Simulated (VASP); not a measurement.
# YbSe (zincblende type) (F-43m) in VASP: further runs

YbSe (zincblende type) is run at these levels: LDA; tasks: single point.

All numbers are computed with VASP 6.6.1; they aren't measurements. Logs are shortened: lines on timing, memory, paths and dates and some standing lists are left out, and cuts for length are marked.

### Step 1. The cell of the first run

The structure is cubic, space group F-43m (No. 216). The conventional cell has a = 5.348 Å, b = 5.348 Å, c = 5.348 Å, α = 90.00°, β = 90.00°, γ = 90.00°. Within 3.1 Å of Yb (site symmetry -43m) lie 4 Se at 2.32 Å. Se (site symmetry -43m) has 4 Yb at 2.32 Å within 3.1 Å.

### Step 2. Single point, LDA (volume scaled by 0.6)

Input file INCAR:

```
PREC = Accurate
ENCUT = 520
EDIFF = 1E-6
ISMEAR = -1
SIGMA = 0.05
LREAL = False
LASPH = True
NELM = 100
ALGO = Normal
ISIF = 2
LWAVE = False
LCHARG = True
GGA = CA
LELF = True
LVHAR = True
NBANDS = 22
```

Input file KPOINTS:

```
regular mesh
0
Gamma
  11 11 11
```

Input file POSCAR:

```
YbSe
1.0
    0.0000000000      2.6739922464      2.6739922464
    2.6739922464      0.0000000000      2.6739922464
    2.6739922464      2.6739922464      0.0000000000
Yb Se
1 1
Direct
    0.0000000000      0.0000000000      0.0000000000
    0.2500000000      0.2500000000      0.2500000000
```

Potentials or basis: VASP PAW PBE potentials, release 64 (Yb, Se).

On the command line:

```bash
$ cat potpaw_PBE.64/Yb/POTCAR potpaw_PBE.64/Se/POTCAR > POTCAR
$ mpirun -np 1 vasp_std > vasp.out
```

OUTCAR:

```text
PREC = Accurate
   ENCUT = 520
   EDIFF = 1E-6
   ISMEAR = -1
   LREAL = False
   LASPH = True
   NELM = 100
   ISIF = 2
   GGA = CA

 ion  position               nearest neighbor table
   1  0.000  0.000  0.000-   2 2.32   2 2.32   2 2.32   2 2.32
   2  0.250  0.250  0.250-   1 2.32   1 2.32   1 2.32   1 2.32

  LATTYP: Found a face centered cubic cell.
 ALAT       =     5.3479844928

  Lattice vectors:

 A1 = (   0.0000000000,   2.6739922464,   2.6739922464)
 A2 = (   2.6739922464,   0.0000000000,   2.6739922464)
 A3 = (   2.6739922464,   2.6739922464,   0.0000000000)

Analysis of symmetry for initial positions (statically):
=====================================================================
 Subroutine PRICEL returns:
 Original cell was already a primitive cell.

 Routine SETGRP: Setting up the symmetry group for a
 face centered cubic supercell.

 Subroutine GETGRP returns: Found 24 space group operations
 (whereof 24 operations were pure point group operations)
 out of a pool of 48 trial point group operations.

The static configuration has the point symmetry T_d .

Analysis of symmetry for dynamics (positions and initial velocities):
=====================================================================
 Subroutine PRICEL returns:
 Original cell was already a primitive cell.

 Routine SETGRP: Setting up the symmetry group for a
 face centered cubic supercell.

 Subroutine GETGRP returns: Found 24 space group operations
 (whereof 24 operations were pure point group operations)
 out of a pool of 48 trial point group operations.

The dynamic configuration has the point symmetry T_d .

 Subroutine INISYM returns: Found 24 space group operations
 (whereof 24 operations are pure point group operations),
 and found     1 'primitive' translations

----------------------------------------------------------------------------------------

                                     Primitive cell

  volume of cell :      38.2393

  direct lattice vectors                    reciprocal lattice vectors
     0.000000000  2.673992246  2.673992246    -0.186986331  0.186986331  0.186986331
     2.673992246  0.000000000  2.673992246     0.186986331 -0.186986331  0.186986331
     2.673992246  2.673992246  0.000000000     0.186986331  0.186986331 -0.186986331

  length of vectors
     3.781596101  3.781596101  3.781596101     0.323869826  0.323869826  0.323869826

  position of ions in fractional coordinates (direct lattice)
     0.000000000  0.000000000  0.000000000
     0.250000000  0.250000000  0.250000000

  ion indices of the primitive-cell ions
   primitive index   ion index
                 1           1
                 2           2

----------------------------------------------------------------------------------------

 KPOINTS: regular mesh

Automatic generation of k-mesh.
 Grid dimensions read from file:
 generate k-points for:   11   11   11

 Generating k-lattice:

  Cartesian coordinates                     Fractional coordinates (reciprocal lattice)
    -0.016998757  0.016998757  0.016998757     0.090909091  0.000000000  0.000000000
     0.016998757 -0.016998757  0.016998757     0.000000000  0.090909091  0.000000000
     0.016998757  0.016998757 -0.016998757     0.000000000  0.000000000  0.090909091

  Length of vectors
     0.029442711  0.029442711  0.029442711

  Shift w.r.t. Gamma in fractional coordinates (k-lattice)
     0.000000000  0.000000000  0.000000000

 Subroutine IBZKPT returns following result:
 ===========================================

 Found     56 irreducible k-points:

 Following reciprocal coordinates:
            Coordinates               Weight
  0.000000  0.000000  0.000000      1.000000
  0.090909  0.000000  0.000000      8.000000
  0.181818  0.000000  0.000000      8.000000
  0.272727  0.000000  0.000000      8.000000
  0.363636  0.000000  0.000000      8.000000
  0.454545  0.000000  0.000000      8.000000
[... 16 lines left out ...]
 -0.272727  0.181818  0.000000     24.000000
 -0.181818  0.181818  0.000000     12.000000
 [... further k-points ...]
   k-points           NKPTS =     56   k-points in BZ     NKDIM =     56   number of bands    NBANDS=     22
   number of dos      NEDOS =    301   number of ions     NIONS =      2
   total plane-waves  NPLWV =  21952
   dimension x,y,z NGX =    28 NGY =   28 NGZ =   28
   dimension x,y,z NGXF=    56 NGYF=   56 NGZF=   56
   ions per type =               1   1
   NGX,Y,Z   is equivalent  to a cutoff of  12.31, 12.31, 12.31 a.u.
   NGXF,Y,Z  is equivalent  to a cutoff of  24.62, 24.62, 24.62 a.u.
 SYSTEM =  unknown system
   PREC   = accura    normal or accurate (medium, high low for compatibility)
   ISTART =      0    job   : 0-new  1-cont  2-samecut
   ICHARG =      2    charge: 1-file 2-atom 10-const
   ISPIN  =      1    spin polarized calculation?
   LNONCOLLINEAR =      F non collinear calculations
   LSORBIT =      F    spin-orbit coupling
   LASPH  =      T    aspherical Exc in radial PAW
   ENCUT  =  520.0 eV  38.22 Ry    6.18 a.u.   7.03  7.03  7.03*2*pi/ulx,y,z
   NELM   =    100;   NELMIN=  2; NELMDL= -5     # of ELM steps
   EDIFF  = 0.1E-05   stopping-criterion for ELM
   LREAL  =      F    real-space projection
   EDIFFG = 0.1E-04   stopping-criterion for IOM
   NSW    =      0    number of steps for IOM
   IBRION =     -1    ionic relax: 0-MD 1-quasi-New 2-CG
   NFREE  =      0    steps in history (QN), initial steepest desc. (CG)
   ISIF   =      2    stress and relaxation
   ISYM   =      2    0-nonsym 1-usesym 2-fastsym
   POTIM  = 0.5000    time-step for ionic-motion
   TEBEG  =    0.0;   TEEND  =   0.0 temperature during run
   PSTRESS=    0.0 pullay stress
   NELECT =      30.0000    total number of electrons
   NUPDOWN=      -1.0000    fix difference up-down
   EMIN   =  10.00;   EMAX   =-10.00  energy-range for DOS
   EFERMI =   0.00;   METHOD = LEGACY
   ISMEAR =    -1;   SIGMA  =   0.05  broadening in eV -4-tet -1-fermi 0-gaus
   EFERMI_NEDOS =   21; number of points for ismear=-14 and -15
   IALGO  =     38    algorithm
   IMIX   =      4    mixing-type and parameters
     AMIX     =   0.40;   BMIX     =  1.00
     AMIX_MAG =   1.60;   BMIX_MAG =  1.00
  volume/ion in A,a.u.               =      19.12       129.03
  Fermi-wavevector in a.u.,A,eV,Ry     =   1.509889  2.853277 31.018095  2.279766
  Thomas-Fermi vector in A             =   2.620152
   LORBIT       =      0    0 simple, 1 ext, 2 COOP (PROOUT), +10 PAW based schemes
   GGA     = CA    functional components
   LHFCALC =     F    Hartree Fock is set to
   AEXX    =    0.0000 exact exchange contribution
   IVDW    =     0    specifies the selected vdW correction
   LEPSILON=     F    determine dielectric tensor
   LRPA    =     F    only Hartree local field effects (RPA)
 non-spin polarized calculation
  energy-cutoff  :      520.00
  volume of cell :       38.24
 maximum number of plane-waves:      1041
   NGX = 13   NGY = 13   NGZ = 13

 number of electron      29.9999985 magnetization

 Free energy of the ion-electron system (eV)
  ---------------------------------------------------
  ext. energy  EPLUGINS =         0.00000000
  ---------------------------------------------------
  free energy    TOTEN  =        -8.33254235 eV

  energy without entropy =       -8.32047566  energy(sigma->0) =       -8.32650901

 E-fermi :   4.7464     XC(G=0): -11.6624

 val. band max:        4.7409186008   @ k =  -0.4545   0.4545   0.0000
 cond. band min:       4.7931975121   @ k =   0.3636   0.3636   0.0000
 fundamental gap:      0.0522789113
 Fermi energy:         4.7463909459

 k-point     1 :       0.0000    0.0000    0.0000
  band No.  band energies     occupation
      1     -46.1969      2.00000
      2     -18.8583      2.00000
      3     -18.8583      2.00000
      4     -18.8583      2.00000
      5     -10.1825      2.00000
      6       0.4311      2.00000
[... 14 lines left out ...]
     21      12.5663      0.00000
     22      17.1890      0.00000

 k-point     2 :       0.0909    0.0000    0.0000
  band No.  band energies     occupation
      1     -46.1949      2.00000
      2     -18.9243      2.00000
      3     -18.8653      2.00000
      4     -18.8653      2.00000
      5     -10.0491      2.00000
      6       0.2630      2.00000
[... 14 lines left out ...]
     21      12.9966      0.00000
     22      16.4087      0.00000

 k-point     3 :       0.1818    0.0000    0.0000
  band No.  band energies     occupation
      1     -46.1897      2.00000
      2     -19.0937      2.00000
      3     -18.8838      2.00000
      4     -18.8838      2.00000
      5      -9.6999      2.00000
      6      -0.0621      2.00000
[... 14 lines left out ...]
     21      13.9179      0.00000
     22      14.1684      0.00000

 k-point     4 :       0.2727    0.0000    0.0000
  band No.  band energies     occupation
      1     -46.1827      2.00000
      2     -19.3012      2.00000
      3     -18.9078      2.00000
      4     -18.9078      2.00000
      5      -9.2623      2.00000
      6      -0.2818      2.00000
[... 14 lines left out ...]
     21      13.7609      0.00000
     22      13.7609      0.00000

 k-point     5 :       0.3636    0.0000    0.0000
  band No.  band energies     occupation
      1     -46.1763      2.00000
      2     -19.4797      2.00000
      3     -18.9297      2.00000
      4     -18.9297      2.00000
      5      -8.8828      2.00000
      6      -0.3002      2.00000
[... 14 lines left out ...]
     21      12.3683      0.00000
     22      14.2912      0.00000

 k-point     6 :       0.4545    0.0000    0.0000
  band No.  band energies     occupation
      1     -46.1726      2.00000
      2     -19.5809      2.00000
      3     -18.9426      2.00000
      4     -18.9426      2.00000
      5      -8.6694      2.00000
      6      -0.2179      2.00000
[... 14 lines left out ...]
     21      11.1324      0.00000
     22      16.3921      0.00000

 k-point     7 :       0.0909    0.0909    0.0000
  band No.  band energies     occupation
      1     -46.1943      2.00000
      2     -18.9298      2.00000
      3     -18.8758      2.00000
      4     -18.8758      2.00000
      5     -10.0043      2.00000
      6       0.1505      2.00000
[... 324 lines left out ...]
      6      -0.4840      2.00000
[... 14 lines left out ...]
     21      13.3710      0.00000
     22      15.5277      0.00000

 k-point    21 :      -0.4545    0.1818    0.0000
  band No.  band energies     occupation
      1     -46.1690      2.00000
      2     -19.5592      2.00000
      3     -19.0632      2.00000
      4     -18.9777      2.00000
      5      -8.4012      2.00000
      6      -0.1737      2.00000
[... 14 lines left out ...]
     21      12.5755      0.00000
     22      16.8527      0.00000

 k-point    22 :      -0.3636    0.1818    0.0000
  band No.  band energies     occupation
      1     -46.1702      2.00000
      2     -19.5279      2.00000
      3     -19.0723      2.00000
      4     -18.9581      2.00000
      5      -8.4751      2.00000
      6      -0.0698      2.00000
[... 14 lines left out ...]
     21      12.7592      0.00000
     22      15.4251      0.00000

 k-point    23 :      -0.2727    0.1818    0.0000
  band No.  band energies     occupation
      1     -46.1745      2.00000
      2     -19.4326      2.00000
      3     -19.0502      2.00000
      4     -18.9306      2.00000
      5      -8.7302      2.00000
      6      -0.2556      2.00000
[... 14 lines left out ...]
     21      13.6831      0.00000
     22      14.1677      0.00000

 k-point    24 :      -0.1818    0.1818    0.0000
  band No.  band energies     occupation
      1     -46.1804      2.00000
      2     -19.3046      2.00000
      3     -18.9972      2.00000
      4     -18.9037      2.00000
      5      -9.0984      2.00000
      6      -0.3383      2.00000
[... 14 lines left out ...]
     21      13.9073      0.00000
     22      15.2715      0.00000

 [... further k-points ...]

------------------------ aborting loop because EDIFF is reached ----------------------------------------

  FORCE on cell =-STRESS in cart. coord.  units (eV):
  Direction    XX          YY          ZZ          XY          YZ          ZX
  --------------------------------------------------------------------------------------
  -------------------------------------------------------------------------------------
  Total       14.8727586     14.8727586     14.8727586      0.0000000     -0.0000000      0.0000000
  in kB      623.1486870    623.1486870    623.1486870      0.0000000     -0.0000000      0.0000000
  external PRESSURE =     623.1486870 kB  Pullay stress =       0.0000000 kB

 VOLUME and BASIS-vectors are now :
 -----------------------------------------------------------------------------
  energy-cutoff  :      520.00
  volume of cell :       38.24
      direct lattice vectors                 reciprocal lattice vectors
     0.000000000  2.673992246  2.673992246    -0.186986331  0.186986331  0.186986331
     2.673992246  0.000000000  2.673992246     0.186986331 -0.186986331  0.186986331
     2.673992246  2.673992246  0.000000000     0.186986331  0.186986331 -0.186986331

 POSITION                                       TOTAL-FORCE (eV/Angst)
 -----------------------------------------------------------------------------------
      0.00000      0.00000      0.00000        -0.000000     -0.000000     -0.000000
      1.33700      1.33700      1.33700         0.000000      0.000000      0.000000
 -----------------------------------------------------------------------------------
    total drift:                               -0.000001     -0.000001     -0.000001

  FREE ENERGIE OF THE ION-ELECTRON SYSTEM (eV)
  ---------------------------------------------------
  free  energy   TOTEN  =        -8.3325423498 eV

  energy  without entropy=       -8.3204756611  energy(sigma->0) =       -8.32650901
```

It took 2.3 min on 1 thread of AMD EPYC 7R13 (Zen 3), shared host; peak memory 0.16 GiB.

What came out:

```yaml
Free_energy: -8.3325 eV
Pressure: 62.3 GPa
```

Caveat: the PAW data sets were made with another functional, which shifts forces and pressure a little; spin-orbit coupling is left out, which moves the levels of the heavy elements; without U or exact exchange the f levels are misplaced, which can shift volumes.

### Step 3. Single point, LDA (volume scaled by 0.84)

Input file INCAR:

```
SYSTEM = YbSe
  PREC = Accurate
  ENCUT = 520
  EDIFF = 1E-6
  ISMEAR = -1
  SIGMA = 0.05
  LREAL = .False.
  LASPH = .True.
  NELM = 60
  ALGO = Normal
  ISIF = 2
  LWAVE = .False.
  LCHARG = .False.
  GGA = CA
  NBANDS = 22
```

Input file KPOINTS:

```
Automatic mesh
0
Gamma
  11 11 11
  0 0 0
```

Input file POSCAR:

```
YbSe
1.0
    0.0000000000      2.9913655573      2.9913655573
    2.9913655573      0.0000000000      2.9913655573
    2.9913655573      2.9913655573      0.0000000000
Yb Se
1 1
Direct
    0.0000000000      0.0000000000      0.0000000000
    0.2500000000      0.2500000000      0.2500000000
```

Potentials or basis: VASP PAW PBE potentials, release 64 (Yb, Se).

On the command line:

```bash
$ cat potpaw_PBE.64/Yb/POTCAR potpaw_PBE.64/Se/POTCAR > POTCAR
$ mpirun -np 1 vasp_std > vasp.out
```

It took 3.1 min on 1 thread of AMD EPYC 7R13 (Zen 3), shared host; peak memory 0.18 GiB.

It converged, with:

```yaml
Free_energy: -11.2188 eV
Pressure: 11.4 GPa
Band_gap_on_the_k_mesh: 0.22 eV, indirect (the least direct gap lies 4.8 meV higher)
```

Levels at points of the mesh, in eV from the valence-band top:
```tsv
k point	band 13	band 14	band 15	band 16	band 17	band 18
(0.00, 0.00, 0.00)	-0.06	-0.06	-0.06	0.95	2.98	2.98
```

Caveat: the PAW data sets were made with another functional, which shifts forces and pressure a little; spin-orbit coupling is left out, which moves the levels of the heavy elements; without U or exact exchange the f levels are misplaced, which can shift volumes. Spin polarisation is off, so any magnetic state and its effect on volume and gap are missing.
